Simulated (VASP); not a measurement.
Consider the following.

```xyz
5
Lattice="10.2042 -2.1903 -0.0048 10.2042 2.1903 -0.0048 9.7359 0.0000 3.7598" Properties=species:S:1:pos:R:3 pbc="T T T"
Bi    12.0497     0.0000     1.4991
Bi    18.0946     0.0000     2.2511
Te     0.0000     0.0000     0.0000
Te     6.3210     0.0000     0.7864
Te    23.8233     0.0000     2.9638
```

Method: PBE GGA with D3 dispersion (Becke-Johnson damping), VASP's PBE PAW potentials (set 64) (plane waves; VASP). Numerical set-up: 520 eV cut-off, 7×7×7 Γ-centred mesh, tetrahedra with Blöchl corrections, potentials Bi_d Te.

Unless said otherwise, spin-orbit coupling is left out, though it shifts the bands of the heavy elements here.

Question: Tabulate the total density of states (states/eV per cell) against energy (eV; zero at the valence-band maximum or, without a gap, the Fermi level).

Answer: 
```tsv
E (eV)	DOS (states/eV)
-9.90	3.05
-9.71	3.14
-9.42	1.60
-9.22	1.19
-9.02	0.86
-8.73	0.61
-8.54	0.61
-8.34	0.40
-8.05	0.16
-7.85	0.01
-7.56	0.00
-7.36	0.00
-7.17	0.00
-6.87	0.00
-6.68	0.00
-6.48	0.00
-6.19	0.00
-5.99	0.00
-5.80	0.00
-5.51	0.00
-5.31	0.00
-5.11	0.92
-4.82	2.76
-4.63	2.16
-4.33	1.91
-4.14	2.95
-3.94	4.12
-3.65	4.53
-3.45	5.49
-3.26	4.44
-2.96	3.58
-2.77	4.98
-2.57	5.75
-2.28	4.24
-2.09	3.31
-1.89	2.93
-1.60	3.26
-1.40	3.28
-1.11	6.44
-0.91	7.20
-0.72	4.84
-0.42	0.73
-0.23	0.14
-0.03	0.00
0.26	0.00
0.46	0.01
0.65	0.45
0.94	3.10
1.14	5.11
1.34	5.86
1.63	3.97
1.82	2.98
2.12	2.84
2.31	2.44
2.51	1.68
2.80	2.93
3.00	1.50
3.19	1.00
3.49	0.26
3.68	0.00
```
Within 2 eV below the valence-band maximum the largest weight inside VASP's projection spheres is Te p.

The compound is Bi2Te3 in the tetradymite structure. It was relaxed first.
